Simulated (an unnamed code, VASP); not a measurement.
# Al36NO53 (amorphous Al2O3 at 2.75 g/cm^3): VASP beside the unnamed code, part 2 of 2

One calculation is typed for both programs; each brings its own data sets. How far apart do they land? Of the first pair: The structure shown is the start of the unnamed-code relaxation below; VASP solves that cell, so the two are compared at the walk's first step.

VASP 6.6.1 and the unnamed code.

So far: The starting structure; the unnamed code: relaxation, PBE.

### 3. VASP: single point, PBE, start cell, pair 1

Level of this step: PBE, spin-polarised from a ferromagnetic start; plane waves and PAW (Al, O, N) (VASP).

The same cell, functional, mesh and smearing now go to VASP, with its own data sets.

Lines of VASP's logs that name or quote its potential files are left out.

INCAR reads:

```
SYSTEM = Al36NO53
PREC = Accurate
ENCUT = 520
EDIFF = 1E-06
NELM = 200
ISMEAR = -1
SIGMA = 0.025
LREAL = Auto
ALGO = Normal
GGA = PE
NBANDS = 280
ISPIN = 2
MAGMOM = -0 -0 0 -0 0 -0 -0 -0 -0 -0 -0 0 0 0 -0 0 -0 0 -0 -0 -0 -0 -0 -0 -0 -0 -0 -0 0 0 -0 -0 -0 -0 0 -0 -0 0 -0 0 0 0 0 0 -0 0 0 0 0 0.01 0 0 0 0 0 0 0 -0 0 0 0 0 0 -0 0 0 0.01 0 0 -0 -0 0 0 0 0.14 0 0 0 0 -0 0 0.01 0 0 -0 0 -0 -0 0 0.52
LORBIT = 11
LWAVE = .FALSE.
LCHARG = .FALSE.
ISIF = 2
LASPH = .TRUE.
GGA_COMPAT = .FALSE.
NCORE = 2
```

POSCAR reads:

```
Al36NO53
1.0
   10.3547000000      0.0000000000      0.0000000000
    0.0000000000     10.3547000000      0.0000000000
    0.0000000000      0.0000000000     10.3547000000
Al O N
36 53 1
Direct
    0.9583763895      0.7886853313      0.2404801684
    0.3675142689      0.1784600230      0.2088713338
    0.6080427246      0.1021661661      0.3238336214
    0.6477927897      0.1494973297      0.6302258878
    0.5252107739      0.8330130279      0.3899678407
    0.2390605232      0.1515253943      0.7912542131
    0.2277419916      0.7510116179      0.7222034438
    0.3473881426      0.3745835225      0.9863443654
    0.1303659208      0.0803596434      0.3564371735
    0.0577708673      0.2692303978      0.9824620704
    0.6656204429      0.8621978425      0.1278163539
    0.8058562778      0.7213342733      0.4526446927
    0.2308227182      0.7987966817      0.4074671405
    0.6028566738      0.5310052440      0.3601456343
    0.8571663110      0.0171516316      0.4592890185
    0.3457463760      0.0761876249      0.5013472143
    0.3160304017      0.5363264991      0.5241387969
    0.8945309859      0.0222314505      0.0164466378
    0.7509729881      0.6590920065      0.7587182632
    0.4679710663      0.9404811342      0.6927482206
    0.0112026423      0.4878847287      0.3652737404
    0.4397230243      0.6288352149      0.8114189692
    0.9271538528      0.8737191807      0.7363419510
    0.8746076661      0.6698600635      0.0053985147
    0.9304277285      0.1528291500      0.7366413320
    0.1742976619      0.5848745014      0.9987348740
    0.1688605174      0.9875515466      0.0723246448
    0.5969173419      0.5762890282      0.0345253846
    0.3716862874      0.7632572648      0.1387292727
    0.4141500961      0.3597786512      0.6892715385
    0.7910996939      0.3900644152      0.8821501347
    0.6461606807      0.1658473930      0.0566795755
    0.8881860411      0.2306102543      0.2374863589
    0.8160835176      0.4008517871      0.5846716950
    0.3193911943      0.4892754015      0.2588776111
    0.1269471834      0.3041807102      0.5614165548
    0.1165461095      0.7962084850      0.2901098052
    0.9166079172      0.0211208437      0.8496045274
    0.4880392479      0.1347214308      0.1019923320
    0.1868813196      0.5011926951      0.3719663534
    0.4394815881      0.5307444928      0.6676291925
    0.4675075087      0.9323109313      0.5169439964
    0.6806088057      0.2780186775      0.9396699084
    0.9214366423      0.6347552319      0.3581175698
    0.3805325118      0.7802833496      0.3138381604
    0.6107757830      0.0180208021      0.7291181782
    0.2884390663      0.8757858750      0.0494654601
    0.0073686345      0.9282161724      0.1032284856
    0.6354022811      0.7021835495      0.4111079993
    0.2607704714      0.3945164998      0.6078495756
    0.7970873130      0.2412431070      0.6575178421
    0.3328923098      0.0588138720      0.6818546167
    0.0899881213      0.8366925164      0.7315228833
    0.2075096333      0.2001603137      0.4521038755
    0.9598346645      0.1143635257      0.3549209538
    0.1702705052      0.4052072972      0.9890484514
    0.2195235014      0.9647696215      0.4481829507
    0.6035906400      0.9345707746      0.2732961843
    0.8131862826      0.7483654765      0.6218335635
    0.3952794383      0.7971935450      0.7504804581
    0.2516345235      0.6301293133      0.8487933016
    0.4298820825      0.5098457705      0.3937535612
    0.9458313616      0.1784213932      0.0830637295
    0.3447613161      0.3441046095      0.1634137155
    0.0291365274      0.6410229171      0.0559359518
    0.2476653114      0.6955005939      0.5501752827
    0.7901339488      0.4894009484      0.7329811583
    0.0983418158      0.1989338175      0.6969878413
    0.4423015635      0.1412208949      0.3610824070
    0.9134885608      0.0106135378      0.6173331917
    0.8589143094      0.8694988749      0.3751146822
    0.5402957111      0.7499299835      0.0850048770
    0.6048654234      0.6643746318      0.8448627193
    0.1652872609      0.1246390528      0.9475407303
    0.9630505954      0.3761190570      0.2514124021
    0.8097289154      0.7650342357      0.1359382696
    0.9405583938      0.3020947010      0.8621495553
    0.7702202864      0.5321448231      0.9872328508
    0.3492713454      0.2834558220      0.8360358098
    0.7006769873      0.0917168049      0.4683187345
    0.7247336958      0.0044134548      0.0454769332
    0.7187364192      0.4579562904      0.4614619448
    0.8590012265      0.7542082339      0.8574270621
    0.4581494394      0.5013472143      0.9480525752
    0.2128984905      0.0957439617      0.2048538345
    0.5169729688      0.2545414160      0.6112103682
    0.7167469845      0.1949259756      0.2230001835
    0.5911518441      0.5157271577      0.1936415348
    0.2942045641      0.6051068597      0.1293229162
    0.9849247202      0.3995287164      0.5238877032
```

KPOINTS reads:

```
Automatic mesh
0
Gamma
1 1 1
0 0 0
```

PAW data sets: Al, O and N (PBE family, release 64).

Launch:

```sh
$ mpirun -np 8 vasp_gam
```

Numbers of over 12 decimals in the logs are rounded to 6 here.

What it wrote:

```text
[banner, memory and clock lines left out]
running    8 mpi-ranks, on    1 nodes
[...]
LDA part: xc-table for (Slater+PW92), standard interpolation
 POSCAR, INCAR and KPOINTS ok, starting setup
[...]
entering main loop
       N       E                     dE             d eps       ncg     rms          rms(c)
DAV:   1     0.361732371168E+04    0.36173E+04   -0.24732E+05  1136   0.149E+03
DAV:   2    -0.420896685457E+03   -0.40382E+04   -0.38871E+04  1384   0.352E+02
DAV:   3    -0.752143786305E+03   -0.33125E+03   -0.32868E+03  1320   0.107E+02
DAV:   4    -0.758377077285E+03   -0.62333E+01   -0.62114E+01  1320   0.162E+01
[...]
DAV:  17    -0.659595679042E+03   -0.65161E-05   -0.13560E-05  1256   0.126E-02    0.726E-03
DAV:  18    -0.659595680951E+03   -0.19086E-05   -0.87130E-06  1176   0.838E-03    0.417E-03
DAV:  19    -0.659595681237E+03   -0.28623E-06   -0.12708E-06   920   0.324E-03
   1 F= -.65959568E+03 E0= -.65959557E+03  d E =-.219220E-03  mag=     0.9996
```

Hardware: 8 MPI ranks of Intel Xeon Platinum 8488C (Sapphire Rapids), shared host.

OUTCAR, selected parts (step 3):

```text
  Total      -20.3718876    -20.1308560    -18.8518001     -0.2426117      8.0420473      8.3300919
  in kB      -29.3987788    -29.0509448    -27.2051325     -0.3501142     11.6055210     12.0211998
  external PRESSURE =     -28.5516187 kB  Pullay stress =       0.0000000 kB

  FREE ENERGIE OF THE ION-ELECTRON SYSTEM (eV)
  ---------------------------------------------------
  free  energy   TOTEN  =      -659.5956812373 eV

  energy  without entropy=     -659.5954620173  energy(sigma->0) =     -659.59557163

 magnetization (x)
# of ion       s       p       d       tot
------------------------------------------
    1       -0.000   0.000   0.000   0.000
    2       -0.000  -0.000   0.000  -0.000
    3        0.000   0.000   0.000   0.000
    4       -0.000  -0.000   0.000  -0.000
    5        0.000   0.000   0.000   0.000
    6       -0.000  -0.000   0.000  -0.000
    7       -0.000   0.000   0.000  -0.000
    8       -0.000   0.000   0.000   0.000
    9       -0.000   0.000   0.000   0.000
   10       -0.000  -0.000   0.000  -0.000
   11        0.000  -0.000   0.000   0.000
   12        0.000  -0.000   0.000  -0.000
   13       -0.000  -0.000   0.000  -0.000
[...]
--------------------------------------------------
tot          0.009   0.655   0.000   0.664

[... 3 further parts left out ...]
[key lines of the parts left out:]
E-fermi :   3.0756
```

The run ends at a pressure of -2.86 GPa, with forces up to 1.2 eV/Å.

### 4. Side by side

Known differences besides the potentials themselves: VASP starts from the moments at which the unnamed code ended; the cutoff is 420 eV in the unnamed code and 520 eV in VASP (PREC = Accurate, projectors in real space). Total energies have different zeros and are not compared.

Forces on 10 of the 90 atoms, those with the largest forces and the largest differences (eV/Å; atoms numbered as in POSCAR):

```
atom         unnamed x, y, z            VASP x, y, z
 Al4     0.052, 0.021, 0.020    0.078, 0.036, -0.002
Al13    0.006, -0.015, 0.000    0.030, -0.020, 0.021
Al20   -0.018, 0.030, -0.026   -0.049, 0.018, -0.025
Al21    0.305, 0.738, -0.048    0.309, 0.745, -0.036
Al33  -0.183, -0.393, -0.018  -0.195, -0.419, -0.021
Al34    -0.703, 0.040, 0.371    -0.680, 0.030, 0.375
Al36    0.935, -0.802, 0.231    0.919, -0.793, 0.235
 O40    0.269, 0.125, -0.247    0.255, 0.124, -0.243
 O68    0.165, -0.213, 0.236    0.158, -0.213, 0.239
 N90   -0.473, 0.327, -0.423   -0.476, 0.326, -0.425
```

The forces differ by 9.0 meV/Å r.m.s., which is 7.1 % of the r.m.s. force of 0.128 eV/Å (both taken over all components). Moments aren't recorded for both runs of this pair, so they may hold unlike magnetic states.

### 5. The unnamed code: relaxation, PBE

This run makes the geometry at which the two programs are then compared.

The structure compared here is the end of the unnamed-code relaxation.

This is the run of step 2 again, met here at its other cell.

### 6. VASP: single point, PBE, relaxed atoms in a fixed cell, pair 2

The same cell, functional, mesh and smearing now go to VASP, with its own data sets.

INCAR is that of step 3.

POSCAR reads:

```
Al36NO53
1.0
   10.3547000000      0.0000000000      0.0000000000
    0.0000000000     10.3547000000      0.0000000000
    0.0000000000      0.0000000000     10.3547000000
Al O N
36 53 1
Direct
    0.9513900000      0.8092100000      0.2481400000
    0.3602000000      0.1864000000      0.2118800000
    0.6145100000      0.0999900000      0.3282100000
    0.6419800000      0.1437100000      0.6313500000
    0.5235600000      0.8348300000      0.3868400000
    0.2388700000      0.1421000000      0.7903600000
    0.2310900000      0.7508100000      0.7256200000
    0.3692500000      0.3446500000      0.9941600000
    0.1374900000      0.0518200000      0.3582300000
    0.0629000000      0.2659500000      0.9790600000
    0.6659500000      0.8620900000      0.1243400000
    0.8011800000      0.7241400000      0.4529800000
    0.2334000000      0.8044800000      0.4146500000
    0.5992200000      0.5319400000      0.3585800000
    0.8598800000      0.0206800000      0.4630000000
    0.3629800000      0.0897600000      0.5077500000
    0.3128100000      0.5366000000      0.5229900000
    0.8894300000      0.0280400000      0.0176000000
    0.7516400000      0.6585500000      0.7607500000
    0.4707100000      0.9341700000      0.6942700000
    0.0117500000      0.4994700000      0.3682400000
    0.4400300000      0.6150300000      0.8106900000
    0.9293600000      0.8754700000      0.7418200000
    0.8817300000      0.6701000000      0.0070100000
    0.9283100000      0.1553800000      0.7375100000
    0.1831800000      0.5696000000      0.9933600000
    0.1676300000      0.9877400000      0.0713000000
    0.5989600000      0.5712200000      0.0315400000
    0.3741300000      0.7637900000      0.1344100000
    0.4044500000      0.3491400000      0.6811900000
    0.7969100000      0.3924300000      0.8821900000
    0.6381400000      0.1745200000      0.0529200000
    0.8897200000      0.2278400000      0.2418300000
    0.8098500000      0.4000900000      0.5853900000
    0.3169500000      0.4984600000      0.2587100000
    0.1262600000      0.2913500000      0.5541000000
    0.1014400000      0.8566500000      0.3178900000
    0.9144200000      0.0237600000      0.8517900000
    0.4649700000      0.1859800000      0.0692100000
    0.1848900000      0.5233200000      0.3686500000
    0.4403100000      0.5179500000      0.6655700000
    0.4867900000      0.9364900000      0.5183300000
    0.6851600000      0.2815100000      0.9372500000
    0.9276100000      0.6507600000      0.3556700000
    0.3760500000      0.7810700000      0.3118000000
    0.6100500000      0.0172300000      0.7368800000
    0.2879900000      0.8766300000      0.0491600000
    0.0032100000      0.9302400000      0.1022100000
    0.6332600000      0.7031000000      0.4057700000
    0.2555200000      0.3914100000      0.5983900000
    0.7858100000      0.2413900000      0.6634800000
    0.3336300000      0.0454700000      0.6889100000
    0.0917700000      0.8352100000      0.7376500000
    0.2114000000      0.1917200000      0.4454900000
    0.9644700000      0.1105400000      0.3562200000
    0.1814200000      0.3921500000      0.9879100000
    0.2474200000      0.9655500000      0.4616400000
    0.5987300000      0.9370600000      0.2665600000
    0.8101100000      0.7468000000      0.6221000000
    0.4016500000      0.7877700000      0.7483600000
    0.2565000000      0.6231100000      0.8447200000
    0.4276200000      0.5142800000      0.3935400000
    0.9470200000      0.1830700000      0.0849400000
    0.3325200000      0.3504100000      0.1777700000
    0.0370500000      0.6305200000      0.0456100000
    0.2474100000      0.6964000000      0.5529000000
    0.7929800000      0.4902400000      0.7338400000
    0.0991500000      0.1914400000      0.6949000000
    0.4500300000      0.1404000000      0.3492700000
    0.9138400000      0.0102800000      0.6206400000
    0.8430800000      0.8762400000      0.3764900000
    0.5420800000      0.7490000000      0.0830200000
    0.6046900000      0.6537800000      0.8471200000
    0.1637800000      0.1190300000      0.9463100000
    0.9527200000      0.3785400000      0.2675900000
    0.8131800000      0.7694900000      0.1350000000
    0.9442200000      0.3011900000      0.8599800000
    0.7757900000      0.5327000000      0.9892700000
    0.3497300000      0.2749800000      0.8286200000
    0.7052700000      0.0972800000      0.4707600000
    0.7165700000      0.0100800000      0.0439100000
    0.7097100000      0.4594300000      0.4651400000
    0.8576700000      0.7560500000      0.8594200000
    0.4604600000      0.4884900000      0.9511700000
    0.2152500000      0.0901900000      0.2049000000
    0.4918800000      0.2276600000      0.5944600000
    0.7133300000      0.1936500000      0.2200700000
    0.5929700000      0.5145300000      0.1923300000
    0.2951300000      0.6093300000      0.1265000000
    0.9813200000      0.3970700000      0.5195700000
```

KPOINTS is that of step 3.

Launch:

```sh
$ mpirun -np 8 vasp_gam
```

What it wrote:

```text
[... set-up lines as in an earlier step ...]
 entering main loop
       N       E                     dE             d eps       ncg     rms          rms(c)
DAV:   1     0.361964986475E+04    0.36196E+04   -0.24721E+05  1136   0.149E+03
DAV:   2    -0.421956400213E+03   -0.40416E+04   -0.38976E+04  1392   0.352E+02
DAV:   3    -0.751728042809E+03   -0.32977E+03   -0.32728E+03  1336   0.107E+02
DAV:   4    -0.757951440396E+03   -0.62234E+01   -0.62000E+01  1328   0.161E+01
[...]
DAV:  17    -0.659946806060E+03   -0.86237E-05   -0.18173E-05  1312   0.136E-02    0.935E-03
DAV:  18    -0.659946807462E+03   -0.14016E-05   -0.12311E-05  1216   0.943E-03    0.511E-03
DAV:  19    -0.659946807826E+03   -0.36419E-06   -0.22439E-06  1008   0.375E-03
   1 F= -.65994681E+03 E0= -.65994681E+03  d E =-.117511E-07  mag=     1.0000
```

From OUTCAR (step 6):

```text
  Total      -31.6401767    -27.1710426    -17.5375807      1.0748578     11.2423378      4.9166540
  in kB      -45.6601065    -39.2106754    -25.3085756      1.5511330     16.2238772      7.0952494
  external PRESSURE =     -36.7264525 kB  Pullay stress =       0.0000000 kB

  FREE ENERGIE OF THE ION-ELECTRON SYSTEM (eV)
  ---------------------------------------------------
  free  energy   TOTEN  =      -659.9468078258 eV

  energy  without entropy=     -659.9468078140  energy(sigma->0) =     -659.94680782

 magnetization (x)
# of ion       s       p       d       tot
------------------------------------------
    1       -0.000  -0.000   0.000  -0.000
    2       -0.000  -0.000   0.000  -0.000
    3       -0.000   0.000   0.000   0.000
    4       -0.000  -0.000   0.000  -0.000
    5        0.000   0.000   0.000   0.000
    6       -0.000  -0.000   0.000  -0.000
    7       -0.000   0.000   0.000  -0.000
    8       -0.000  -0.000   0.000  -0.000
    9       -0.000  -0.000   0.000  -0.000
   10       -0.000  -0.000   0.000  -0.000
   11       -0.000  -0.000   0.000  -0.000
   12        0.000   0.000   0.000   0.000
   13        0.000   0.000   0.000   0.000
[...]
--------------------------------------------------
tot          0.010   0.668   0.000   0.679

[... 1 part as in an earlier step ...]

[... 2 further parts left out ...]
[key lines of the parts left out:]
E-fermi :   3.3726
```

The run ends at a pressure of -3.67 GPa, with forces up to 0.037 eV/Å.

### 7. Side by side

What differs besides the data sets and the points named for the pairs above, as far as they apply: site moments are counted in spheres of each program's own size. Total energies have different zeros and are not compared.

The two programs side by side:

```
              quantity  unnamed  VASP  difference
gap on the k mesh (eV)   0.926  0.929      -0.003
     total moment (μB)    1.00   1.00        0.00
    moment on N90 (μB)    0.53   0.50       +0.03
    moment on O75 (μB)    0.14   0.15       -0.01
```

The largest component of a force difference here is 28 meV/Å. A gap on the mesh is an upper bound, since the band edges may lie between its points.

### 8. Summary of results

```
r.m.s. force difference (single point, PBE, start cell, pair 1)                            : 9.0 meV/Å
difference in gap on the k mesh (single point, PBE, relaxed atoms in a fixed cell, pair 2) : -0.0034 eV
r.m.s. force difference (single point, PBE, relaxed atoms in a fixed cell, pair 2)         : 8.5 meV/Å
```

In words: The r.m.s. force difference is 9.0 meV/Å (single point, PBE, start cell, pair 1), within the 12 meV/Å picked in this series as the mark of a large difference. How closely two codes agree says nothing of how well the functional describes the real material.

[Lines on the potential files, build, host, timing and source positions are cut from VASP's logs without a mark.]

[Logs are printed without paths, hosts, clocks, repeated set-up lines and the standing remarks that a program may print on its own settings, such as how far it seeks lower states.]

[Hosts, paths, dates, database ids (printed as entryN), source tags and the programs' standing remarks are cut or masked in the printed files.]

[VASP runs that did not converge can be left out without a line of their own.]
